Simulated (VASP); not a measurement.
All values below come from RPBE GGA, VASP's PBE PAW potentials (set 64) (plane waves; VASP).

The input files of a VASP run:

File POSCAR:
```
TaC
4.4975640
  0.0000000000   0.4999999463   0.4999999463
  0.4999999463   0.0000000000   0.4999999463
  0.4999999463   0.4999999463   0.0000000000
Ta C
1 1
Cartesian
  0.0000000000   0.0000000000   0.0000000000
  0.4999999463   0.4999999463   0.4999999463
```

### INCAR
```
ALGO=Normal
EDIFF=1E-7
ENCUT=520
GGA=RP
ICHARG=11
ISMEAR=0
LASPH=.TRUE.
LCHARG=.FALSE.
LMAXMIX=6
LORBIT=11
LREAL=.FALSE.
LWAVE=.FALSE.
NELM=100
PREC=Accurate
SIGMA=0.05
SYSTEM=TaC
```

File KPOINTS:
```
k-points along high-symmetry lines
15
Line-mode
Reciprocal
  0.000000   0.000000   0.000000 ! GAMMA
  0.500000   0.000000   0.500000 ! X

  0.500000   0.000000   0.500000 ! X
  0.625000   0.250000   0.625000 ! U

  0.375000   0.375000   0.750000 ! K
  0.000000   0.000000   0.000000 ! GAMMA

  0.000000   0.000000   0.000000 ! GAMMA
  0.500000   0.500000   0.500000 ! L

  0.500000   0.500000   0.500000 ! L
  0.500000   0.250000   0.750000 ! W

  0.500000   0.250000   0.750000 ! W
  0.500000   0.000000   0.500000 ! X
```

POTCAR, in this order: Ta_pv C (PBE.64 set). Program: vasp_std. Read from the step before: CHGCAR.

Output

File OSZICAR:
```
       N       E                     dE             d eps       ncg     rms          rms(c)
DAV:   1     0.783290973460E+02    0.78329E+02   -0.83893E+03  1988   0.133E+03
DAV:   2    -0.154614323872E+02   -0.93791E+02   -0.90178E+02  2244   0.309E+02
DAV:   3    -0.182547384454E+02   -0.27933E+01   -0.26206E+01  2618   0.460E+01
DAV:   4    -0.183203729775E+02   -0.65635E-01   -0.61668E-01  2350   0.537E+00
DAV:   5    -0.183224011820E+02   -0.20282E-02   -0.19032E-02  2562   0.613E-01
DAV:   6    -0.183224870320E+02   -0.85850E-04   -0.85482E-04  2426   0.817E-02
DAV:   7    -0.183224912591E+02   -0.42271E-05   -0.42272E-05  2560   0.122E-02
DAV:   8    -0.183224915015E+02   -0.24244E-06   -0.24275E-06  1986   0.202E-03
DAV:   9    -0.183224915030E+02   -0.14647E-08   -0.11071E-08  1389   0.362E-04
   1 F= -.18322492E+02 E0= -.18321984E+02  d E =-.101575E-02
```

OUTCAR:
```
 val. band max:        7.5354940230   @ k =   0.0357   0.0357   0.0357

 cond. band min:       7.5760658116   @ k =   0.5000   0.1250   0.6250



 k-point     1 :       0.0000    0.0000    0.0000
  band No.  band energies     occupation
      1     -26.9802      2.00000
      2     -26.9802      2.00000
      3     -26.9802      2.00000
      4      -6.4574      2.00000
      5       6.9426      2.00000
      6       6.9426      2.00000
      7       6.9426      2.00000
      8       7.7459      0.00000
      9       7.7459      0.00000
     10       7.7459      0.00000
     11       8.8386      0.00000

 k-point     2 :       0.0357    0.0000    0.0357
  band No.  band energies     occupation
      1     -26.9881      2.00000
      2     -26.9830      2.00000
      3     -26.9830      2.00000
      4      -6.4113      2.00000
      5       6.7711      2.00000
      6       6.7711      2.00000
      7       6.8835      2.00000
      8       7.0591      2.00000
      9       7.9803      0.00000
     10       7.9803      0.00000
     11       8.8583      0.00000

 k-point     3 :       0.0714    0.0000    0.0714
  band No.  band energies     occupation
      1     -27.0113      2.00000
      2     -26.9913      2.00000
      3     -26.9913      2.00000
      4      -6.2757      2.00000
      5       6.0496      2.00000
      6       6.4856      2.00000
      7       6.4857      2.00000
      8       6.7147      2.00000
      9       8.4514      0.00000
     10       8.4514      0.00000
     11       8.9169      0.00000

 k-point     4 :       0.1071    0.0000    0.1071
  band No.  band energies     occupation
      1     -27.0484      2.00000
      2     -27.0047      2.00000
      3     -27.0047      2.00000
      4      -6.0588      2.00000
      5       5.0714      2.00000
      6       6.2307      2.00000
      7       6.2307      2.00000
      8       6.4588      2.00000
      9       9.0059      0.00000
     10       9.0059      0.00000
...
```

The density is held fixed in this step, so its total energy and stress have no physical meaning. Unless said otherwise, spin-orbit coupling is left out, though it shifts the bands of the heavy elements here.

The compound is TaC in the rock salt structure. It was relaxed first. The electron count is odd and the run is not spin-polarised, which forces a metal.
